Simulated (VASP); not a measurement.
Method: PBE GGA, VASP's PBE PAW potentials (set 64) (plane waves; VASP).

A VASP calculation is set up with these files.

INCAR:
```
IBRION = 2
ISMEAR = 0
LWAVE = .FALSE.
PREC = Accurate
LREAL = .FALSE.   # projection in real space or not
NSW = 60
SYSTEM = Sr
NELM = 100   # most electronic steps
LMAXMIX = 4
EDIFF = 1E-6   # SCF stop (eV)
LCHARG = .FALSE.
ALGO = Normal   # blocked Davidson
EDIFFG = -0.01
ISIF = 3
SIGMA = 0.05   # width (eV)
LASPH = .TRUE.   # aspherical one-centre terms
GGA = PE   # PBE
ENCUT = 400   # plane-wave cut-off (eV)
```

### POSCAR
```
Sr
1
    0.0000000000     3.0092282540     3.0092282540
    3.0092282540    -0.0000000000     3.0092282540
    3.0092282540     3.0092282540    -0.0000000000
Sr
1
Direct
  0.0000000000   0.0000000000   0.0000000000
```

KPOINTS:
```
Automatic mesh
0
Gamma
7 7 7
0 0 0
```

POTCAR, in this order: Sr_sv (PBE.64 set). Program: vasp_std.

Output

### OUTCAR
```
 ion  position               nearest neighbor table
   1  0.000  0.000  0.000-
  LATTYP: Found a face centered cubic cell.
 ALAT       =     6.0184565080
 Subroutine PRICEL returns:
 Original cell was already a primitive cell.
 Subroutine GETGRP returns: Found 48 space group operations
The static configuration has the point symmetry O_h .
The dynamic configuration has the point symmetry O_h .
 Subroutine INISYM returns: Found 48 space group operations
 Subroutine IBZKPT returns following result:
 Found     20 irreducible k-points:

 Following reciprocal coordinates:
            Coordinates               Weight
  0.000000  0.000000  0.000000      1.000000
  0.142857  0.000000  0.000000      8.000000
  0.285714  0.000000  0.000000      8.000000
  0.428571  0.000000  0.000000      8.000000
  0.142857  0.142857  0.000000      6.000000
  0.285714  0.142857  0.000000     24.000000
  0.428571  0.142857  0.000000     24.000000
 -0.428571  0.142857  0.000000     24.000000
 -0.285714  0.142857  0.000000     24.000000
 -0.142857  0.142857  0.000000     12.000000
  0.285714  0.285714  0.000000      6.000000
  0.428571  0.285714  0.000000     24.000000
 -0.428571  0.285714  0.000000     24.000000
 -0.285714  0.285714  0.000000     12.000000
  0.428571  0.428571  0.000000      6.000000
 -0.428571  0.428571  0.000000     12.000000
  0.428571  0.285714  0.142857     24.000000
 -0.428571  0.285714  0.142857     48.000000
 -0.428571  0.428571  0.142857     24.000000
 -0.285714  0.428571  0.142857     24.000000
   k-points           NKPTS =     20   k-points in BZ     NKDIM =     20   number of bands    NBANDS=      9
   number of dos      NEDOS =    301   number of ions     NIONS =      1
   total plane-waves  NPLWV =  21952
   dimension x,y,z NGX =    28 NGY =   28 NGZ =   28
   dimension x,y,z NGXF=    56 NGYF=   56 NGZF=   56
   ions per type =               1
   PREC   = accura    normal or accurate (medium, high low for compatibility)
   ISTART =      0    job   : 0-new  1-cont  2-samecut
   ICHARG =      2    charge: 1-file 2-atom 10-const
   ISPIN  =      1    spin polarized calculation?
   LNONCOLLINEAR =      F non collinear calculations
   LSORBIT =      F    spin-orbit coupling
   INIWAV =      1    electr: 0-lowe 1-rand  2-diag
   ENCUT  =  400.0 eV  29.40 Ry    5.42 a.u.   6.94  6.94  6.94*2*pi/ulx,y,z
   NELM   =    100;   NELMIN=  2; NELMDL= -5     # of ELM steps
   EDIFF  = 0.1E-05   stopping-criterion for ELM
   LREAL  =      F    real-space projection
   NLSPLINE    = F    spline interpolate recip. space projectors
   LMAXMIX     =    4 max onsite mixed and CHGCAR
   VOSKOWN=      0    Vosko Wilk Nusair interpolation
   EDIFFG = -.1E-01   stopping-criterion for IOM
   NSW    =     60    number of steps for IOM
   NBLOCK =      1;   KBLOCK =     60    inner block; outer block
   IBRION =      2    ionic relax: 0-MD 1-quasi-New 2-CG
   NFREE  =      1    steps in history (QN), initial steepest desc. (CG)
   ISIF   =      3    stress and relaxation
   ISYM   =      2    0-nonsym 1-usesym 2-fastsym
   TEIN   =    0.0    initial temperature
   TEBEG  =    0.0;   TEEND  =   0.0 temperature during run
   SMASS  =  -3.00    Nose mass-parameter (am)
   PSTRESS=    0.0 pullay stress
   NELECT =      10.0000    total number of electrons
   EFERMI =   0.00;   METHOD = LEGACY
   ISMEAR =     0;   SIGMA  =   0.05  broadening in eV -4-tet -1-fermi 0-gaus
   IALGO  =     38    algorithm
   LDIAG  =      T    sub-space diagonalisation (order eigenvalues)
   IMIX   =      4    mixing-type and parameters
     AMIX     =   0.40;   BMIX     =  1.00
     AMIX_MAG =   1.60;   BMIX_MAG =  1.00
     AMIN     =   0.10
...
```

**OSZICAR**
```
       N       E                     dE             d eps       ncg     rms          rms(c)
DAV:   1     0.292233495486E+02    0.29223E+02   -0.43465E+03   360   0.787E+02
DAV:   2    -0.542212377187E+00   -0.29766E+02   -0.29369E+02   429   0.149E+02
DAV:   3    -0.159349687899E+01   -0.10513E+01   -0.10348E+01   532   0.226E+01
DAV:   4    -0.163729824879E+01   -0.43801E-01   -0.43787E-01   521   0.387E+00
DAV:   5    -0.163765664820E+01   -0.35840E-03   -0.35832E-03   539   0.350E-01    0.112E+01
DAV:   6    -0.163763670007E+01    0.19948E-04   -0.61609E-03   426   0.106E+00    0.634E+00
DAV:   7    -0.163766928985E+01   -0.32590E-04   -0.10943E-02   427   0.137E+00    0.278E-01
DAV:   8    -0.163766346890E+01    0.58209E-05   -0.18077E-03   574   0.247E-01    0.120E-01
DAV:   9    -0.163768014126E+01   -0.16672E-04   -0.19898E-05   524   0.486E-02    0.351E-02
DAV:  10    -0.163769860013E+01   -0.18459E-04   -0.96353E-06   392   0.320E-02    0.312E-02
DAV:  11    -0.163769809060E+01    0.50953E-06   -0.44213E-07   260   0.696E-03
   1 F= -.16376981E+01 E0= -.16356877E+01  d E =-.163770E+01
```

**OUTCAR**
```
------------------------ aborting loop because EDIFF is reached ----------------------------------------
  FORCE on cell =-STRESS in cart. coord.  units (eV):
  Direction    XX          YY          ZZ          XY          YZ          ZX
  --------------------------------------------------------------------------------------
  Total       -0.0009499     -0.0009499     -0.0009499      0.0000000      0.0000000      0.0000000
  in kB       -0.0279254     -0.0279254     -0.0279254      0.0000000      0.0000000      0.0000000
  external PRESSURE =      -0.0279254 kB  Pullay stress =       0.0000000 kB
  volume of cell :       54.50
      direct lattice vectors                 reciprocal lattice vectors
     0.000000000  3.009228254  3.009228254    -0.166155558  0.166155558  0.166155558
     3.009228254  0.000000000  3.009228254     0.166155558 -0.166155558  0.166155558
     3.009228254  3.009228254  0.000000000     0.166155558  0.166155558 -0.166155558
 POSITION                                       TOTAL-FORCE (eV/Angst)
 -----------------------------------------------------------------------------------
      0.00000      0.00000      0.00000         0.000000      0.000000      0.000000
 -----------------------------------------------------------------------------------
    total drift:                               -0.000000     -0.000000     -0.000000
  FREE ENERGIE OF THE ION-ELECTRON SYSTEM (eV)
  ---------------------------------------------------
  free  energy   TOTEN  =        -1.6376980906 eV

  energy  without entropy=       -1.6336772875  energy(sigma->0) =       -1.63568769

 reached required accuracy - stopping structural energy minimisation
```
(Selected blocks of OUTCAR.)

### OUTCAR
```
 val. band max:        1.6425850499   @ k =  -0.2857   0.4286   0.1429

 cond. band min:       1.6979044415   @ k =  -0.4286   0.1429   0.0000


 Fermi energy:         1.6612130809

 k-point     1 :       0.0000    0.0000    0.0000
  band No.  band energies     occupation
      1     -34.9876      2.00000
      2     -16.8723      2.00000
      3     -16.8723      2.00000
      4     -16.8723      2.00000
      5      -2.0457      2.00000
      6       3.9680      0.00000
      7       3.9680      0.00000
      8       3.9680      0.00000
      9       5.4474      0.00000

 k-point     2 :       0.1429    0.0000    0.0000
  band No.  band energies     occupation
      1     -34.9848      2.00000
      2     -16.9113      2.00000
      3     -16.8775      2.00000
      4     -16.8775      2.00000
      5      -1.7192      2.00000
      6       3.5068      0.00000
      7       4.0990      0.00000
      8       4.0990      0.00000
      9       5.2909      0.00000

 k-point     3 :       0.2857    0.0000    0.0000
  band No.  band energies     occupation
      1     -34.9787      2.00000
      2     -16.9971      2.00000
      3     -16.8892      2.00000
      4     -16.8892      2.00000
      5      -0.8375      2.00000
      6       2.6687      0.00000
      7       4.0696      0.00000
      8       4.0696      0.00000
      9       5.5431      0.00000

 k-point     4 :       0.4286    0.0000    0.0000
  band No.  band energies     occupation
      1     -34.9738      2.00000
      2     -17.0645      2.00000
      3     -16.8986      2.00000
      4     -16.8986      2.00000
      5       0.2342      2.00000
      6       1.8861      0.00000
      7       3.8434      0.00000
      8       3.8434      0.00000
      9       6.3265      0.00000

 k-point     5 :       0.1429    0.1429    0.0000
  band No.  band energies     occupation
      1     -34.9839      2.00000
      2     -16.9102      2.00000
      3     -16.8862      2.00000
...
```

The crystal is Sr in the fcc structure, a metal. The band edges printed in OUTCAR are taken only from the points of the 7×7×7 mesh, so the space between them is no real band gap. It was relaxed first. The start is the result of an earlier pass.
